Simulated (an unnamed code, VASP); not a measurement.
AlPF2 in VASP and in the unnamed code

```
Al P F
1.0
     3.97300    0.00000    0.00000
    -1.98650    3.44072    0.00000
     0.00000    0.00000   32.00000
Al P F
1 1 2
Direct
  0.33333 0.66667 0.51228
  0.66667 0.33333 0.48952
  0.33333 0.66667 0.56298
  0.66667 0.33333 0.43961
```

Alike in both runs: task single point; functional PBE; dispersion D3(BJ); k mesh 9 × 9 × 1; occupations gaussian, width 0.02 eV; no spin polarisation.

```csv
,VASP,unnamed code
version,VASP 6.6.1,unnamed code
potentials or method,"VASP PAW PBE potentials, release 64 (Al, P, F)","scalar-relativistic, plane waves, PAW"
plane-wave cutoff (eV),520,420
valence electrons in the cell,22,22
```

|  | VASP | unnamed code | unnamed code less VASP |
| --- | --- | --- | --- |
| gap on the k mesh at the Fermi level (eV) | 1.32 | 1.32 | +0.004 |
| least direct gap on the mesh (eV) | 1.32 | 1.32 | +0.004 |
| rms of the force components (eV/Å) | 0.665 | 0.585 | -0.0797 |

Atom by atom the forces differ by 0.084 eV/Å (rms over components).

PBE gaps usually lie below the measured ones, often by a third to a half.

Time and hardware:

- unnamed code: 8.5 s of wall time on 1 thread of an Intel Xeon Platinum 8488C (Sapphire Rapids), started by `dft run input.yaml --threads 1 --pin off --max-ram 3072MiB --backend cpu --events-out ev --progress --plain --runs-dir out`.

Each run was timed once on a shared host, so it is rough. A run may also have computed things that aren't shown. The unnamed code was a development build. These times show the scale of the cost.
